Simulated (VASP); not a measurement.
Level of theory: modified Becke-Johnson potential (mBJ), VASP's PBE PAW potentials (set 64) (plane waves; VASP 6.6.1).

VASP input:

POSCAR:
```
Si
1
    5.5196230838     0.0000000000     0.0000000000
    0.0000000000     3.8537688080     0.0000000000
    0.0000000000     0.0000000000     3.8258640734
Si
4
Direct
  0.9995421360   0.0000000000   0.0000000000
  0.2504578640   0.0000000000   0.5000000000
  0.4995421360   0.5000000000   0.5000000000
  0.7504578640   0.5000000000   0.0000000000
```

INCAR:
```
ALGO = Normal
EDIFF = 1E-6
ENCUT = 400
ISIF = 0
ISMEAR = 0
LASPH = .True.
LCHARG = .False.
LMIXTAU = .True.
LORBIT = 11
LREAL = .False.
LWAVE = .False.
METAGGA = MBJ
NELM = 200
PREC = Accurate
SIGMA = 0.05
SYSTEM = Si
```

**KPOINTS**
```
Automatic mesh
0
G
  4 6 6
```

**KPOINTS_OPT**
```
k-points along high-symmetry lines
15
Line-mode
Reciprocal
  0.000000   0.000000   0.000000 ! GAMMA
  0.500000   0.500000   0.000000 ! S

  0.000000   0.000000   0.000000 ! GAMMA
  0.000000   0.000000   0.500000 ! Z

  0.000000   0.000000   0.000000 ! GAMMA
  0.500000   0.000000   0.000000 ! X

  0.000000   0.000000   0.000000 ! GAMMA
  0.000000   0.500000   0.000000 ! Y

  0.000000   0.000000   0.000000 ! GAMMA
  0.500000   0.000000   0.500000 ! U

  0.000000   0.000000   0.000000 ! GAMMA
  0.000000   0.500000   0.500000 ! T

  0.500000   0.500000   0.000000 ! S
  0.500000   0.500000   0.500000 ! R

  0.000000   0.000000   0.500000 ! Z
  0.500000   0.500000   0.500000 ! R
```

POTCAR, in this order: Si (PBE.64 set). Program: vasp_std. Read from the step before: WAVECAR.

Output of the run:

**OUTCAR**
```
 ion  position               nearest neighbor table
   1  1.000  0.000  0.000-   2 2.36   2 2.36   4 2.37   4 2.37
   2  0.250  0.000  0.500-   1 2.36   1 2.36   3 2.37   3 2.37
   3  0.500  0.500  0.500-   4 2.36   4 2.36   2 2.37   2 2.37
   4  0.750  0.500  0.000-   3 2.36   3 2.36   1 2.37   1 2.37
  LATTYP: Found a simple orthorhombic cell.
 ALAT       =     3.8258640734
 B/A-ratio  =     1.0072937078
 C/A-ratio  =     1.4427128037
 Subroutine PRICEL returns following result:
  LATTYP: Found a body centered orthorhombic cell.
 ALAT       =     3.8258640734
 B/A-ratio  =     1.0072937078
 C/A-ratio  =     1.4427128037
 Subroutine GETGRP returns: Found  8 space group operations
The static configuration has the point symmetry C_2v.
 The point group associated with its full space group is D_2h.
The dynamic configuration has the point symmetry C_2v.
 Subroutine INISYM returns: Found  8 space group operations
 Subroutine IBZKPT returns following result:
 Found     48 irreducible k-points:

 Following reciprocal coordinates:
            Coordinates               Weight
  0.000000  0.000000  0.000000      1.000000
  0.250000  0.000000  0.000000      2.000000
  0.500000  0.000000  0.000000      1.000000
  0.000000  0.166667  0.000000      2.000000
  0.250000  0.166667  0.000000      4.000000
  0.500000  0.166667  0.000000      2.000000
  0.000000  0.333333  0.000000      2.000000
  0.250000  0.333333  0.000000      4.000000
  0.500000  0.333333  0.000000      2.000000
  0.000000  0.500000  0.000000      1.000000
  0.250000  0.500000  0.000000      2.000000
  0.500000  0.500000  0.000000      1.000000
  0.000000  0.000000  0.166667      2.000000
  0.250000  0.000000  0.166667      4.000000
  0.500000  0.000000  0.166667      2.000000
  0.000000  0.166667  0.166667      4.000000
...
```

OSZICAR:
```
       N       E                     dE             d eps       ncg     rms          rms(c)
DAV:   1     0.958335951720E+02    0.95834E+02   -0.41432E+00  1152   0.209E+01    0.394E+00
DAV:   2     0.960407793701E+02    0.20718E+00   -0.54068E-01  1152   0.628E+00    0.231E+00
DAV:   3     0.965295724489E+02    0.48879E+00   -0.36367E-02  1400   0.153E+00    0.991E-01
DAV:   4     0.969652706478E+02    0.43570E+00   -0.68245E-02  1172   0.208E+00    0.301E-01
DAV:   5     0.969801486541E+02    0.14878E-01   -0.53037E-02  1168   0.192E+00    0.190E-01
DAV:   6     0.970157649072E+02    0.35616E-01   -0.17435E-02  1164   0.109E+00    0.146E-01
DAV:   7     0.970973285141E+02    0.81564E-01   -0.23019E-03  1264   0.458E-01    0.402E-02
DAV:   8     0.970858234246E+02   -0.11505E-01   -0.30799E-03  1192   0.441E-01    0.651E-02
DAV:   9     0.971241999309E+02    0.38377E-01   -0.89026E-04  1208   0.225E-01    0.429E-02
DAV:  10     0.971045830021E+02   -0.19617E-01   -0.63699E-04  1200   0.179E-01    0.315E-02
DAV:  11     0.971180659050E+02    0.13483E-01   -0.91730E-05  1276   0.687E-02    0.653E-03
DAV:  12     0.971112665162E+02   -0.67994E-02   -0.38037E-05  1224   0.474E-02    0.147E-02
DAV:  13     0.971157359136E+02    0.44694E-02   -0.11376E-05  1236   0.240E-02    0.179E-03
DAV:  14     0.971162544847E+02    0.51857E-03   -0.38854E-06  1248   0.139E-02    0.232E-03
DAV:  15     0.971164121538E+02    0.15767E-03   -0.11851E-07   676   0.287E-03    0.217E-03
DAV:  16     0.971170384670E+02    0.62631E-03   -0.61858E-08   664   0.190E-03    0.770E-04
DAV:  17     0.971172313231E+02    0.19286E-03   -0.33074E-08   660   0.165E-03    0.523E-04
DAV:  18     0.971174284035E+02    0.19708E-03   -0.67906E-09   656   0.772E-04    0.243E-04
DAV:  19     0.971174668822E+02    0.38479E-04   -0.25040E-09   660   0.464E-04    0.222E-04
DAV:  20     0.971174654135E+02   -0.14688E-05   -0.40219E-10   652   0.182E-04    0.218E-04
DAV:  21     0.971174850232E+02    0.19610E-04   -0.16586E-10   652   0.112E-04    0.169E-04
DAV:  22     0.971175737740E+02    0.88751E-04   -0.32383E-10   648   0.157E-04    0.418E-05
DAV:  23     0.971175653944E+02   -0.83795E-05   -0.43621E-10   648   0.195E-04    0.486E-06
DAV:  24     0.971175675819E+02    0.21875E-05   -0.25635E-11   648   0.479E-05    0.351E-06
DAV:  25     0.971175677413E+02    0.15930E-06   -0.63089E-12   648   0.233E-05
   1 F= 0.97117568E+02 E0= 0.97117568E+02  d E =-.412446E-15
       N       E                     dE             ncg
       N       E                     dE             ncg
       N       E                     dE             ncg
```

**OUTCAR**
```
------------------------ aborting loop because EDIFF is reached ----------------------------------------
  volume of cell :       81.38
      direct lattice vectors                 reciprocal lattice vectors
     5.519623084  0.000000000  0.000000000     0.181171791  0.000000000  0.000000000
     0.000000000  3.853768808  0.000000000     0.000000000  0.259486246  0.000000000
     0.000000000  0.000000000  3.825864073     0.000000000  0.000000000  0.261378863
 POSITION                                       TOTAL-FORCE (eV/Angst)
 -----------------------------------------------------------------------------------
      5.51710      0.00000      0.00000         0.082541      0.000000      0.000000
      1.38243      0.00000      1.91293        -0.082541      0.000000     -0.000000
      2.75728      1.92688      1.91293         0.082541     -0.000000      0.000000
      4.14224      1.92688      0.00000        -0.082541     -0.000000     -0.000000
 -----------------------------------------------------------------------------------
    total drift:                               -0.000000      0.000000      0.000000
  FREE ENERGIE OF THE ION-ELECTRON SYSTEM (eV)
  ---------------------------------------------------
  free  energy   TOTEN  =        97.1175677413 eV

  energy  without entropy=       97.1175677413  energy(sigma->0) =       97.11756774

     CMBJ =    1.0000

     CMBJA=   -0.0120

     CMBJB=    1.0230

     CMBJE=    0.5000

    CMBJ =    1.1315

 total charge

# of ion       s       p       d       tot
------------------------------------------
    1        0.667   0.913   0.000   1.580
    2        0.667   0.913   0.000   1.580
    3        0.667   0.913   0.000   1.580
    4        0.667   0.913   0.000   1.580
--------------------------------------------------
tot          2.668   3.652   0.000   6.320
```
(Selected blocks of OUTCAR.)

### OUTCAR
```
 val. band max:        5.2668740208   @ k =   0.0000   0.0000   0.0000

 cond. band min:       6.5631921946   @ k =   0.0000   0.3333   0.3333


 Fermi energy:         5.5261350646

 k-point     1 :       0.0000    0.0000    0.0000
  band No.  band energies     occupation
      1      -6.4703      2.00000
      2      -2.4835      2.00000
      3      -2.4544      2.00000
      4       2.5431      2.00000
      5       2.6378      2.00000
      6       5.1041      2.00000
      7       5.1955      2.00000
      8       5.2669      2.00000
      9       6.6698      0.00000
     10       6.7764      0.00000
     11       8.3235      0.00000
     12       8.4053      0.00000

 k-point     2 :       0.2500    0.0000    0.0000
  band No.  band energies     occupation
      1      -6.2077      2.00000
      2      -4.1628      2.00000
      3      -0.4487      2.00000
      4       2.7814      2.00000
      5       2.8751      2.00000
      6       3.8801      2.00000
      7       4.4918      2.00000
      8       4.5727      2.00000
      9       6.6073      0.00000
     10       7.5376      0.00000
     11       7.9089      0.00000
     12       9.3882      0.00000

 k-point     3 :       0.5000    0.0000    0.0000
  band No.  band energies     occupation
      1      -5.4286      2.00000
      2      -5.4286      2.00000
      3       1.7450      2.00000
      4       1.7450      2.00000
      5       3.4725      2.00000
      6       3.4725      2.00000
      7       3.5619      2.00000
      8       3.5619      2.00000
      9       7.0819      0.00000
     10       7.0819      0.00000
     11       9.0643      0.00000
     12       9.0643      0.00000

 k-point     4 :       0.0000    0.1667    0.0000
  band No.  band energies     occupation
      1      -6.2330      2.00000
      2      -2.6206      2.00000
      3      -2.1926      2.00000
      4       1.6489      2.00000
      5       2.8234      2.00000
      6       3.7191      2.00000
...
```

mBJ is a potential without an energy functional, so only the levels count. The band edges printed above are those of the 4×6×6 mesh, which misses the conduction band minimum. Along the KPOINTS_OPT lines it lies at 6.433 eV, at k = (0, 0.4286, 0.4286) on Γ–T, and the gap is 1.17 eV.

The compound is Si in the diamond structure. This cell is a strained (110) film, modelled as a bulk crystal and stretched mainly along the in-plane [001] axis: its edges are 5.520, 3.854 and 3.826 Å, against 5.431, 3.840 and 3.840 Å for unstrained Si.
